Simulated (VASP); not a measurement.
Computed with PBEsol GGA, VASP's PBE PAW potentials (set 64) (plane waves; VASP). For the alloy's cell: Run with 400 eV cut-off, 5×5×5 Γ-centred mesh, tetrahedra with Blöchl corrections, potentials Zn Te S.

| end member | E (eV/atom) | V (Å³/atom) | gap (eV) |
|---|---|---|---|
| ZnS (zinc blende) | -3.7936 | 19.20 | 2.09 |
| ZnTe (zinc blende) | -2.9576 | 27.88 | 1.24 |

An ordered cell with a fraction 0.50 of the second end member relaxes to

```cif
data_STeZn2
_chemical_formula_sum 'Zn2 Te1 S1'
_space_group_name_H-M_alt 'P-4m2'
_space_group_IT_number 115
_space_group_name_Hall 'P -4 -2'
_cell_length_a 4.05391
_cell_length_b 4.05391
_cell_length_c 5.67814
_cell_angle_alpha 90.000
_cell_angle_beta 90.000
_cell_angle_gamma 90.000
loop_
_atom_site_label
_atom_site_type_symbol
_atom_site_symmetry_multiplicity
_atom_site_Wyckoff_symbol
_atom_site_fract_x
_atom_site_fract_y
_atom_site_fract_z
_atom_site_occupancy
Zn1 Zn 2 g 0.00000 0.50000 0.21806 1
Te1 Te 1 c 0.50000 0.50000 0.50000 1
S1 S 1 a 0.00000 0.00000 0.00000 1
```
(The calculation used a cell of 8 atoms; values per cell refer to that cell.)

Unless said otherwise, spin-orbit coupling is left out, though it shifts the bands of the heavy elements here.

**Question.** Estimate the mixing energy, the deviation from a linear volume and the gap.

**Answer.** Its energy is -3.3126 eV/atom, so the mixing energy is 63 meV/atom. The volume of 23.33 Å³/atom lies -0.9 % from the linear mean. The cell is gapped, 0.90 eV.
